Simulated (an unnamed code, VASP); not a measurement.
# HfTe2 in VASP and in the unnamed code

```
CELL_PARAMETERS angstrom
3.90483 0.00000 0.00000
-1.95241 3.38168 0.00000
0.00000 0.00000 32.00000
ATOMIC_POSITIONS crystal
Hf 0.00000 0.00000 0.50000
Te 0.33333 0.66667 0.55609
Te 0.66667 0.33333 0.44391
```

The cell was built by a generator and needn't be a form met in nature.

Alike in both runs: functional PBE; dispersion D3(BJ); k mesh 12 × 12 × 1; occupations gaussian, width 0.1 eV; no spin polarisation.

The unnamed code relaxed the structure, and its values are those at the end. VASP's run is a single point on that final structure, the one shown.

```csv
,VASP,unnamed code
version,VASP 6.6.1,unnamed code
potentials or method,"VASP PAW PBE potentials, release 64 (Hf_pv, Te)","scalar-relativistic, plane waves, PAW"
plane-wave cutoff (eV),520,420
valence electrons in the cell,22,58
```

|  | VASP | unnamed code | unnamed code less VASP |
| --- | --- | --- | --- |
| gap on the k mesh at the Fermi level (eV) | none | none | - |
| rms of the force components (eV/Å) | 0.012 | 0.000 | -0.0116 |

A gap of «none» marks a metal or a gap that the smearing closes. The two sets of potentials don't hold the same shells in valence.

The runs have no spin-orbit coupling, so splittings on Hf, Te are missing.
